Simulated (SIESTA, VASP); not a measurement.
An input for SIESTA (GGA PBEsol, numerical atomic orbitals DZP, PseudoDojo PBEsol standard norm-conserving potentials (rewritten from UPF to PSML)):

```
# files in the folder: Na.psml Pd.psml C.psml (PseudoDojo PBEsol standard)
SystemName  Na2PdC2
SystemLabel na2pdc2

NumberOfAtoms                5
NumberOfSpecies              3
%block ChemicalSpeciesLabel
  1 11 Na
  2 46 Pd
  3 6 C
%endblock ChemicalSpeciesLabel
LatticeConstant              1.0 Ang
%block LatticeVectors
     4.446675000    0.000000000    0.000000000
    -2.223337000    3.850933000    0.000000000
     0.000000000    0.000000000    5.206396000
%endblock LatticeVectors
AtomicCoordinatesFormat      Ang
%block AtomicCoordinatesAndAtomicSpecies
    -0.000001890    2.567289950    3.749125760  1
     2.223339890    1.283643050    1.457270240  1
     0.000000000    0.000000000    0.000000000  2
     0.000000000    0.000000000    3.228382032  3
     0.000000000    0.000000000    1.978013968  3
%endblock AtomicCoordinatesAndAtomicSpecies

XC.functional                GGA
XC.authors                   PBEsol
PAO.BasisSize                DZP
PAO.EnergyShift              0.005 Ry
MeshCutoff                   400 Ry
%block kgrid.MonkhorstPack
    7   0   0  0.0
    0   7   0  0.0
    0   0   5  0.0
%endblock kgrid.MonkhorstPack
OccupationFunction           FD
ElectronicTemperature        10 K

MaxSCFIterations             150
SCF.Mixer.Method             Pulay
SCF.Mixer.Weight             0.25
SCF.Mixer.History            8
SCF.DM.Tolerance             1.0E-04
Diag.ParallelOverK           true
MD.TypeOfRun                 Broyden
MD.Steps                     40
MD.MaxForceTol               0.02 eV/Ang
MD.VariableCell              true
MD.MaxStressTol              0.05 GPa
WriteForces                  true
```

Write the VASP files for the same calculation.

One set of files that does it:

POSCAR:
```
Na2PdC2
4.4466750
  1.0000000000   0.0000000000   0.0000000000
 -0.4999998876   0.8660252886   0.0000000000
  0.0000000000   0.0000000000   1.1708514789
Na Pd C
2 1 2
Direct
  0.3333330000   0.6666670000   0.7201000000
  0.6666670000   0.3333330000   0.2799000000
  0.0000000000   0.0000000000   0.0000000000
  0.0000000000   0.0000000000   0.6200800000
  0.0000000000   0.0000000000   0.3799200000
```

INCAR:
```
# general
SYSTEM  = Na2PdC2
PREC    = Accurate
ENCUT   = 400   # plane-wave cut-off (eV)
LREAL   = .FALSE.   # projection in real space or not
LASPH   = .TRUE.

# electronic loop
EDIFF   = 1E-6   # SCF stop (eV)
NELM    = 100
ALGO    = Normal
LMAXMIX = 4

# smearing
ISMEAR  = 0   # Gaussian
SIGMA   = 0.01   # width (eV)

# functional
GGA     = PS   # PBEsol

# ions
IBRION  = 2   # conjugate gradients
NSW     = 50
ISIF    = 3
EDIFFG  = -0.01

# output
LWAVE   = .FALSE.
LCHARG  = .FALSE.
```

### KPOINTS
```
Automatic mesh
0
Gamma
7 7 5
0 0 0
```

POTCAR, in this order: Na_pv Pd C (PBE.64 set). Program: vasp_std.

Both are inputs of real runs that ended normally. What can't carry over is the choice of potentials or basis and its cut-off, and each code's defaults.

Fixed occupations appear in VASP as a very narrow Gaussian smearing.

The structure comes from a computed database's Na2PdC2 entry (P-3m1); how it stands against other phases isn't given here.
